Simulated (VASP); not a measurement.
Method: PBE GGA with D3 dispersion (Becke-Johnson damping), VASP's PBE PAW potentials (set 64) (plane waves; VASP).

A VASP calculation is set up with these files.

File KPOINTS:
```
Automatic mesh
0
Gamma
4 4 1
0 0 0
```

INCAR:
```
SYSTEM = MoTe2 on Cu
PREC = Normal
ENCUT = 350
EDIFF = 1E-6
NELM = 100
ALGO = Normal
LREAL = Auto
LASPH = .TRUE.
ISMEAR = 1
SIGMA = 0.1
GGA = PE
IVDW = 12
LMAXMIX = 4
LWAVE = .FALSE.
LCHARG = .FALSE.
NELMIN = 4
LDIPOL = .TRUE.
IDIPOL = 3
DIPOL = 0.5 0.5 0.5
SYMPREC = 1E-4
LVHAR = .TRUE.
LORBIT = 11
```

### POSCAR
```
MoTe2 on Cu
7.040
  1.0000000000   0.0000000000   0.0000000000
 -0.5000000000   0.8660254261   0.0000000000
  0.0000000000   0.0000000000   3.9423839489
Cu Te Mo
28 8 4
direct
  0.0000000000   0.0000000000   0.2830064309
  0.1892576287   0.2399002027   0.3541302937
  0.2399699740   0.0533005271   0.4255723660
  0.0000000000   0.0000000000   0.4969083538
  0.1430250097   0.4288364814   0.2825984901
  0.3333330000   0.6666670000   0.3535589784
  0.3836510978   0.4791980858   0.4250919238
  0.1427700828   0.4252747568   0.4958227742
  0.2858114717   0.8569749903   0.2825984901
  0.4758277381   0.0957972771   0.3537113263
  0.5208019142   0.9044530119   0.4250919238
  0.2825046740   0.8572299172   0.4958227742
  0.4281798152   0.2859156205   0.2828614377
  0.6199695389   0.5241722619   0.3537113263
  0.6666670000   0.3333330000   0.4247068408
  0.4321245255   0.2920902196   0.4967254901
  0.5711635186   0.7141885283   0.2825984901
  0.7600997973   0.9493574259   0.3541302937
  0.8133305533   0.7600300260   0.4255723660
  0.5747252432   0.7174953260   0.4958227742
  0.7140843795   0.1422641947   0.2828614377
  0.9042027229   0.3800304611   0.3537113263
  0.9466994729   0.1866694467   0.4255723660
  0.7079097804   0.1400343060   0.4967254901
  0.8577358053   0.5718201848   0.2828614377
  0.0506425741   0.8107423713   0.3541302937
  0.0955469881   0.6163489022   0.4250919238
  0.8599656940   0.5678754745   0.4967254901
  0.1656089115   0.3320683797   0.7142272721
  0.1660570937   0.3341791865   0.5848265089
  0.1664604682   0.8343910885   0.7142272721
  0.1681230929   0.8339429063   0.5848265089
  0.6666670000   0.3333330000   0.7143767931
  0.6666670000   0.3333330000   0.5823487944
  0.6679316203   0.8335395318   0.7142272721
  0.6658208135   0.8318769071   0.5848265089
  0.3355813730   0.1684273332   0.6491466881
  0.3333330000   0.6666670000   0.6499970954
  0.8315726668   0.1671550397   0.6491466881
  0.8328449603   0.6644186270   0.6491466881
```

POTCAR, in this order: Cu Te Mo (PBE.64 set). Program: vasp_std. Read from the step before: WAVECAR.

Output

**OUTCAR**
```
 ion  position               nearest neighbor table
   1  0.000  0.000  0.283-  18 2.50  26 2.50   2 2.50  21 2.66  13 2.66  25 2.66   9 2.66  17 2.66
                             5 2.66
   2  0.189  0.240  0.354-   5 2.50   3 2.50   1 2.50   7 2.51  13 2.51  23 2.52  22 2.64   6 2.65
                            14 2.67  18 2.67  26 2.67  10 2.67
   3  0.240  0.053  0.426-  12 2.49   2 2.50   4 2.51  16 2.51  10 2.52  26 2.52   7 2.64  15 2.64
                            11 2.66  23 2.66  19 2.66  27 2.71
   4  0.000  0.000  0.497-   3 2.51  23 2.51  19 2.51  12 2.64  20 2.64   8 2.64  24 2.69  16 2.69
                            28 2.69  36 3.18  30 3.18  32 3.18
   5  0.143  0.429  0.283-   6 2.50   2 2.50  22 2.50  13 2.66  17 2.66   9 2.66  25 2.66   1 2.66
                            21 2.66
   6  0.333  0.667  0.354-   9 2.50   5 2.50  17 2.50  27 2.51  11 2.51   7 2.51  26 2.65  18 2.65
                             2 2.65  10 2.67  22 2.67  14 2.67
   7  0.384  0.479  0.425-  20 2.49   8 2.50  16 2.50  14 2.50   6 2.51   2 2.51   3 2.64  27 2.65
                            11 2.65  15 2.66  19 2.66  23 2.71
   8  0.143  0.425  0.496-  23 2.49  27 2.49   7 2.50  30 2.58  16 2.63   4 2.64  28 2.64  20 2.69
                            12 2.69  24 2.69
   9  0.286  0.857  0.283-   6 2.50  26 2.50  10 2.50  25 2.66  17 2.66   5 2.66  21 2.66   1 2.66
                            13 2.66
  10  0.476  0.096  0.354-  13 2.49  15 2.50  21 2.50   9 2.50  11 2.50   3 2.52  26 2.64  22 2.66
                            14 2.66   6 2.67  18 2.67   2 2.67
  11  0.521  0.904  0.425-  12 2.49  20 2.50  24 2.50  10 2.50   6 2.51  18 2.51  23 2.64  27 2.65
                             7 2.65  15 2.66   3 2.66  19 2.71
  12  0.283  0.857  0.496-   3 2.49  11 2.49  27 2.50  32 2.58  28 2.63   4 2.64  24 2.64  20 2.69
                             8 2.69  16 2.69
  13  0.428  0.286  0.283-  10 2.49  14 2.50   2 2.51   5 2.66  17 2.66   1 2.66   9 2.66  21 2.67
                            25 2.67
  14  0.620  0.524  0.354-  25 2.49  15 2.50  13 2.50  17 2.50   7 2.50  19 2.52  18 2.64  22 2.66
                            10 2.66   6 2.67   2 2.67  26 2.67
  15  0.667  0.333  0.425-  22 2.50  10 2.50  14 2.50  24 2.52  28 2.52  16 2.52  23 2.64   3 2.64
                            19 2.64  11 2.66  27 2.66   7 2.66
  16  0.432  0.292  0.497-   7 2.50   3 2.51  15 2.52   8 2.63  20 2.64  24 2.64  28 2.64   4 2.69
                            12 2.69  34 2.82  30 3.18
  17  0.571  0.714  0.283-   6 2.50  18 2.50  14 2.50  21 2.66   9 2.66   5 2.66  13 2.66   1 2.66
                            25 2.66
  18  0.760  0.949  0.354-  17 2.50  23 2.50   1 2.50  11 2.51  21 2.51  19 2.52  14 2.64   6 2.65
                            10 2.67  26 2.67   2 2.67  22 2.67
  19  0.813  0.760  0.426-  20 2.49  26 2.50   4 2.51  28 2.51  14 2.52  18 2.52  27 2.64  15 2.64
                             7 2.66   3 2.66  23 2.66  11 2.71
  20  0.575  0.717  0.496-  19 2.49   7 2.49  11 2.50  36 2.58  24 2.63   4 2.64  16 2.64  12 2.69
...
```

**OSZICAR**
```
       N       E                     dE             d eps       ncg     rms          rms(c)
DAV:   1    -0.170173961833E+03   -0.17017E+03   -0.74370E-03  3064   0.184E+00    0.266E-01
DAV:   2    -0.170268374892E+03   -0.94413E-01   -0.28779E-01  2608   0.101E+01    0.140E+00
DAV:   3    -0.170169523399E+03    0.98851E-01   -0.16802E-01  2444   0.825E+00    0.662E-02
DAV:   4    -0.170169703828E+03   -0.18043E-03   -0.16061E-03  2384   0.329E-01    0.384E-02
DAV:   5    -0.170169714443E+03   -0.10615E-04   -0.30289E-04  2288   0.102E-01    0.177E-02
DAV:   6    -0.170169719538E+03   -0.50948E-05   -0.60391E-05  2280   0.423E-02    0.110E-02
DAV:   7    -0.170169717575E+03    0.19629E-05   -0.47341E-06  1704   0.294E-02    0.568E-03
DAV:   8    -0.170169717751E+03   -0.17633E-06   -0.33954E-06  1528   0.233E-02
   1 F= -.18936460E+03 E0= -.18935953E+03  d E =-.152275E-01
```

### OUTCAR
```
------------------------ aborting loop because EDIFF is reached ----------------------------------------
 Edisp (eV)  -19.19488
  FORCE on cell =-STRESS in cart. coord.  units (eV):
  Direction    XX          YY          ZZ          XY          YZ          ZX
  --------------------------------------------------------------------------------------
  Total     -30.19842   -30.19842     0.67833    -0.00005     0.00000    -0.00000
  in kB     -40.61508   -40.61508     0.91232    -0.00007     0.00000    -0.00000
  external pressure =      -26.77 kB  Pullay stress =        0.00 kB
  volume of cell :     1191.26
      direct lattice vectors                 reciprocal lattice vectors
     7.040000000  0.000000000  0.000000000     0.142045455  0.082009979  0.000000000
    -3.520000000  6.096819000  0.000000000     0.000000000  0.164019959  0.000000000
     0.000000000  0.000000000 27.754383000     0.000000000  0.000000000  0.036030345
 POSITION                                       TOTAL-FORCE (eV/Angst)
 -----------------------------------------------------------------------------------
      0.00000      0.00000      7.85467        -0.000000     -0.000000      0.019733
      0.48792      1.46263      9.82867        -0.005925      0.000283     -0.005475
      1.50177      0.32496     11.81150         0.004467      0.002536     -0.014376
      0.00000      0.00000     13.79138        -0.000000     -0.000000     -0.020234
     -0.50261      2.61454      7.84335        -0.004727     -0.005878     -0.009357
     -0.00000      4.06455      9.81281        -0.000000     -0.000000     -0.016265
      1.01413      2.92158     11.79816        -0.001643      0.008943      0.000354
     -0.49187      2.59282     13.76126         0.004241     -0.012532      0.006895
     -1.00444      5.22482      7.84335        -0.002727      0.007033     -0.009357
      3.01262      0.58406      9.81704         0.007677     -0.001675     -0.006128
      0.48277      5.51429     11.79816        -0.006924     -0.005894      0.000354
     -1.02862      5.22638     13.76126        -0.012973      0.002594      0.006895
      2.00796      1.74318      7.85064        -0.007301     -0.004546      0.003429
      2.51950      3.19578      9.81704        -0.005289     -0.005811     -0.006128
      3.52000      2.03227     11.78748        -0.000000     -0.000000     -0.021293
      2.01400      1.78082     13.78631         0.008647      0.000791     -0.012299
      1.50705      4.35428      7.84335         0.007454     -0.001155     -0.009357
      2.00936      5.78806      9.82867         0.002717     -0.005273     -0.005475
      3.05054      4.63377     11.81150        -0.000037     -0.005136     -0.014376
      1.52048      4.37444     13.76126         0.008733      0.009938      0.006895
      4.52638      0.86736      7.85064         0.007587     -0.004050      0.003429
      5.02788      2.31698      9.81704        -0.002388      0.007486     -0.006128
      6.00769      1.13809     11.81150        -0.004430      0.002600     -0.014376
      4.49076      0.85376     13.78631        -0.005008      0.007093     -0.012299
      4.02565      3.48628      7.85064        -0.000286      0.008596      0.003429
     -2.49729      4.94295      9.82867         0.003208      0.004990     -0.005475
     -1.49690      3.75777     11.79816         0.008566     -0.003049      0.000354
      4.05524      3.46223     13.78631        -0.003638     -0.007884     -0.012299
     -0.00299      2.02456     19.82294        -0.001467     -0.003109      0.017479
     -0.00727      2.03743     16.23150         0.000057     -0.003657      0.004303
     -1.76517      5.08713     19.82294        -0.001959      0.002825      0.017479
     -1.75189      5.08440     16.23150        -0.003196      0.001779      0.004303
      3.52000      2.03227     19.82709        -0.000000     -0.000000      0.004293
      3.52000      2.03227     16.16273        -0.000000     -0.000000      0.005840
      1.76818      5.08194     19.82294         0.003426      0.000284      0.017479
      1.75917      5.07180     16.23150         0.003138      0.001878      0.004303
      1.76963      1.02687     18.01667        -0.005189      0.001073      0.023544
     -0.00000      4.06455     18.04027        -0.000000     -0.000000      0.002818
      5.26589      1.01911     18.01667         0.001665     -0.005031      0.023544
      3.52447      4.05084     18.01667         0.003524      0.003957      0.023544
 -----------------------------------------------------------------------------------
    total drift:                               -0.007524      0.003751     -0.046086
  FREE ENERGIE OF THE ION-ELECTRON SYSTEM (eV)
  ---------------------------------------------------
  free  energy   TOTEN  =      -189.3646016264 eV

  energy  without entropy=     -189.3493741115  energy(sigma->0) =     -189.35952579

 total charge

# of ion       s       p       d       tot
------------------------------------------
    1        0.437   0.263   9.189   9.890
    2        0.435   0.362   9.173   9.970
    3        0.433   0.369   9.170   9.971
    4        0.430   0.289   9.200   9.920
    5        0.443   0.261   9.190   9.894
    6        0.440   0.362   9.178   9.980
    7        0.435   0.372   9.169   9.977
    8        0.433   0.349   9.177   9.959
    9        0.443   0.261   9.190   9.894
   10        0.436   0.362   9.177   9.975
   11        0.435   0.372   9.169   9.977
   12        0.433   0.349   9.177   9.959
   13        0.437   0.264   9.190   9.890
   14        0.436   0.362   9.177   9.975
   15        0.439   0.362   9.180   9.981
   16        0.433   0.302   9.197   9.932
   17        0.443   0.261   9.190   9.894
   18        0.435   0.362   9.173   9.970
   19        0.433   0.369   9.170   9.971
   20        0.433   0.349   9.177   9.959
   21        0.437   0.264   9.190   9.890
   22        0.436   0.362   9.177   9.975
   23        0.433   0.369   9.170   9.971
   24        0.433   0.302   9.197   9.932
   25        0.437   0.264   9.190   9.890
   26        0.435   0.362   9.173   9.970
   27        0.435   0.372   9.169   9.977
   28        0.433   0.302   9.197   9.932
   29        1.384   1.978   0.062   3.423
   30        1.376   1.966   0.091   3.434
   31        1.384   1.978   0.062   3.423
   32        1.376   1.966   0.091   3.434
   33        1.384   1.981   0.062   3.426
   34        1.372   1.957   0.089   3.417
   35        1.384   1.978   0.062   3.423
   36        1.376   1.966   0.091   3.434
   37        0.352   0.430   4.408   5.189
   38        0.356   0.436   4.418   5.210
   39        0.352   0.430   4.408   5.189
   40        0.352   0.430   4.408   5.189
--------------------------------------------------
tot         24.649  26.693 275.323 326.666
```
(Selected blocks of OUTCAR.)

**OUTCAR**
```
 val. band max:        2.1040485340   @ k =   0.2500   0.0000   0.0000

 cond. band min:       2.1192372122   @ k =   0.2500   0.2500   0.0000


 Fermi energy:         2.1191607525

 k-point     1 :       0.0000    0.0000    0.0000
  band No.  band energies     occupation
      1     -11.7477      2.00000
      2     -10.7523      2.00000
      3      -9.8203      2.00000
      4      -9.8066      2.00000
      5      -9.8066      2.00000
      6      -9.2362      2.00000
      7      -9.2143      2.00000
      8      -9.2142      2.00000
      9      -6.6527      2.00000
     10      -5.5140      2.00000
     11      -4.6156      2.00000
     12      -4.6156      2.00000
     13      -4.5888      2.00000
     14      -4.3463      2.00000
     15      -3.7787      2.00000
     16      -3.7656      2.00000
     17      -3.7656      2.00000
     18      -3.3019      2.00000
     19      -3.3019      2.00000
     20      -3.2924      2.00000
     21      -3.2271      2.00000
     22      -3.1755      2.00000
     23      -3.1723      2.00000
     24      -3.1723      2.00000
     25      -2.9975      2.00000
     26      -2.9675      2.00000
     27      -2.9675      2.00000
     28      -2.7372      2.00000
     29      -2.5499      2.00000
     30      -2.5499      2.00000
     31      -2.5395      2.00000
     32      -2.5031      2.00000
     33      -2.4603      2.00000
     34      -2.4603      2.00000
     35      -2.0767      2.00000
     36      -2.0617      2.00000
     37      -2.0617      2.00000
     38      -2.0293      2.00000
     39      -2.0293      2.00000
     40      -2.0235      2.00000
     41      -1.8794      2.00000
     42      -1.8687      2.00000
     43      -1.8687      2.00000
     44      -1.8563      2.00000
     45      -1.8524      2.00000
     46      -1.8524      2.00000
     47      -1.6582      2.00000
     48      -1.6582      2.00000
     49      -1.6571      2.00000
     50      -1.6263      2.00000
     51      -1.6009      2.00000
...
```

Unless said otherwise, spin-orbit coupling is left out, though it shifts the bands of the heavy elements here.

The cell is a stack of two materials on one in-plane lattice. The copper is stretched in the plane to fit MoTe2 (neighbours at about 2.66 Å within a layer, 2.50 Å between layers), so the large in-plane stress and the levels are those of a strained slab, not of relaxed copper.
